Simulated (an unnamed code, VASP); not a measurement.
# Si3H2C3 (SiC(111) slab, H on both faces): VASP beside the unnamed code, part 2 of 2

One calculation is typed for both programs; each brings its own data sets. How far apart do they land? Of the first pair: The structure shown is the start of the unnamed-code relaxation below; VASP solves that cell, so the two are compared at the walk's first step.

VASP 6.6.1 and the unnamed code.

So far: Set-up; the unnamed code: relaxation, PBE with D3(BJ); VASP: single point, PBE with D3(BJ), start cell, pair 1.

## Step 3: VASP: single point, PBE with D3(BJ), start cell, pair 1 (continued)

Level of this step: PBE with D3(BJ); plane waves and PAW (Si, C, H) (VASP).

From OUTCAR (step 3):

```text
  FREE ENERGIE OF THE ION-ELECTRON SYSTEM (eV)
  ---------------------------------------------------
  free  energy   TOTEN  =     -1333.6855722879 eV

  energy  without entropy=    -1333.6855722879  energy(sigma->0) =    -1333.68557229
```

## Step 4: Comparison

Known differences besides the potentials themselves: fixed occupations in the unnamed code, narrow Gaussian smearing in VASP; the unnamed code takes its cutoff from its data sets, VASP runs at 520 eV. Total energies have different zeros and are not compared.

Forces on 10 of the 200 atoms, those with the largest forces and the largest differences (eV/Å; atoms numbered as in POSCAR):

```
atom        unnamed x, y, z           VASP x, y, z
Si73  0.795, -1.435, -1.350  0.794, -1.433, -1.347
 C79   -0.110, 0.072, 1.351   -0.108, 0.071, 1.379
C100    0.171, 0.349, 2.142    0.173, 0.350, 2.168
C107  -0.268, 0.777, -1.817  -0.270, 0.775, -1.819
C109    0.934, 0.619, 1.935    0.932, 0.621, 1.955
C121  -0.554, -0.500, 0.689  -0.553, -0.500, 0.721
C130  -0.254, -0.441, 0.531  -0.254, -0.437, 0.559
C136   -0.554, 0.096, 2.084   -0.556, 0.095, 2.109
C139   -0.625, 0.640, 2.071   -0.624, 0.638, 2.095
C142   1.105, -0.443, 2.632   1.104, -0.441, 2.649
```

The forces differ by 8.8 meV/Å r.m.s., which is 1.4 % of the r.m.s. force of 0.635 eV/Å (both taken over all components). Where the cell holds vacuum, a pressure given here is an average over it and none of the material.

## Step 5: unnamed code: relaxation, PBE with D3(BJ)

This run makes the geometry at which the two programs are then compared.

The structure compared here is the end of the unnamed-code relaxation.

This is the run of step 2 again, met here at its other cell.

## Step 6: VASP: single point, PBE with D3(BJ), relaxed atoms in a fixed cell, pair 2

The same cell, functional and mesh now go to VASP, with its own data sets.

INCAR

```
SYSTEM = Si3H2C3
PREC = Accurate
ENCUT = 520
EDIFF = 1E-06
NELM = 120
ISMEAR = 0
SIGMA = 0.01
LREAL = Auto
ALGO = Normal
GGA = PE
IVDW = 12
NBANDS = 465
LORBIT = 11
LWAVE = .FALSE.
LCHARG = .FALSE.
ISIF = 2
LASPH = .TRUE.
GGA_COMPAT = .FALSE.
EFERMI = MIDGAP
```

POSCAR

```
Si3H2C3
1.0
   15.4149280000      0.0000000000      0.0000000000
    7.7074640000     13.3497190000      0.0000000000
    0.0000000000      0.0000000000     18.2338060000
Si C H
75 75 50
Direct
    0.1333300000      0.1333900000      0.3681300000
    0.0666500000      0.0667400000      0.5060400000
    0.0000200000      0.0000500000      0.6433400000
    0.1333800000      0.3333400000      0.3682000000
    0.0667200000      0.2667300000      0.5060400000
    0.0000400000      0.2000500000      0.6432400000
    0.1333800000      0.5334100000      0.3682500000
    0.0667700000      0.4666300000      0.5060300000
    0.0001300000      0.4000200000      0.6433300000
    0.1333700000      0.7334100000      0.3681700000
    0.0667000000      0.6667400000      0.5060600000
    0.0000800000      0.6000100000      0.6433000000
    0.1333100000      0.9334100000      0.3681800000
    0.0667100000      0.8667000000      0.5060800000
    0.0000500000      0.8000500000      0.6434000000
    0.3334000000      0.1334300000      0.3681300000
    0.2667200000      0.0666600000      0.5059500000
    0.2000500000      0.9999700000      0.6431800000
    0.3333200000      0.3335000000      0.3682200000
    0.2667500000      0.2667000000      0.5060700000
    0.2000700000      0.1999700000      0.6432800000
    0.3333400000      0.5334400000      0.3681300000
    0.2667400000      0.4667500000      0.5061200000
    0.2000100000      0.4000500000      0.6433400000
    0.3334000000      0.7333600000      0.3681000000
    0.2667000000      0.6667600000      0.5060100000
    0.1999800000      0.6001100000      0.6433900000
    0.3333800000      0.9334600000      0.3680600000
    0.2666500000      0.8667400000      0.5058900000
    0.2000500000      0.8000800000      0.6432400000
[... 164 atom lines left out ...]
    0.0004200000      0.3998800000      0.2750300000
    0.7999200000      0.3996000000      0.7256000000
    0.0002300000      0.6002300000      0.2751100000
    0.7995100000      0.6004800000      0.7256600000
    0.0000500000      0.8002700000      0.2750400000
    0.7998900000      0.8001500000      0.7255900000
```

KPOINTS

```
Automatic mesh
0
Gamma
1 1 1
0 0 0
```

The projector-augmented-wave data sets are Si, C and H (PBE family, release 64).

The run is started by

```
> export OMP_NUM_THREADS=3
> mpirun -np 1 vasp_gam
```

The log of the run:

```text
[... set-up lines as in an earlier step ...]
 entering main loop
       N       E                     dE             d eps       ncg     rms          rms(c)
DAV:   1     0.524903772163E+04    0.52490E+04   -0.29359E+05   946   0.123E+03
DAV:   2    -0.676860673035E+03   -0.59259E+04   -0.56194E+04  1348   0.268E+02
DAV:   3    -0.141822698133E+04   -0.74137E+03   -0.73326E+03  1172   0.965E+01
DAV:   4    -0.146157357896E+04   -0.43347E+02   -0.43228E+02  1268   0.256E+01
[...]
DAV:  26    -0.129960020258E+04   -0.26475E-05   -0.24148E-07   724   0.482E-04    0.495E-04
DAV:  27    -0.129960020410E+04   -0.15207E-05   -0.77437E-08   740   0.347E-04    0.898E-05
DAV:  28    -0.129960020430E+04   -0.20173E-06   -0.31809E-08   748   0.180E-04
   1 F= -.13368805E+04 E0= -.13368805E+04  d E =0.000000E+00
```

OUTCAR, selected parts (step 6):

```text
  FREE ENERGIE OF THE ION-ELECTRON SYSTEM (eV)
  ---------------------------------------------------
  free  energy   TOTEN  =     -1336.8804656110 eV

  energy  without entropy=    -1336.8804656110  energy(sigma->0) =    -1336.88046561
```

## Step 7: Side by side

Both answers:

```
              quantity  unnamed  VASP  difference
gap on the k mesh (eV)   2.521  2.520      +0.001
```

The largest component of a force difference here is 31 meV/Å. A gap on the mesh is an upper bound, since the band edges may lie between its points. Where the cell holds vacuum, a pressure given here is an average over it and none of the material.

## Step 8: What came out

| Property | Result |
| --- | --- |
| r.m.s. force difference (single point, PBE with D3(BJ), start cell, pair 1) | 1.4 % of the r.m.s. force |
| difference in gap on the k mesh (single point, PBE with D3(BJ), relaxed atoms in a fixed cell, pair 2) | 0.0012 eV |
| r.m.s. force difference (single point, PBE with D3(BJ), relaxed atoms in a fixed cell, pair 2) | 8.6 meV/Å |

**Reading.** The r.m.s. force difference is 8.6 meV/Å (single point, PBE with D3(BJ), relaxed atoms in a fixed cell, pair 2), within the 12 meV/Å picked in this series as the mark of a large difference. Such differences can come from data sets, numerical settings and the points named under the comparisons, not from the functional's error against experiment.

[Lines on the potential files, build, host, timing and source positions are cut from VASP's logs without a mark.]

[Logs are printed without paths, hosts, clocks, repeated set-up lines and the standing remarks that a program may print on its own settings, such as how far it seeks lower states.]

[Hosts, paths, dates, database ids (printed as entryN), source tags and the programs' standing remarks are cut or masked in the printed files.]

[VASP runs that did not converge can be left out without a line of their own.]
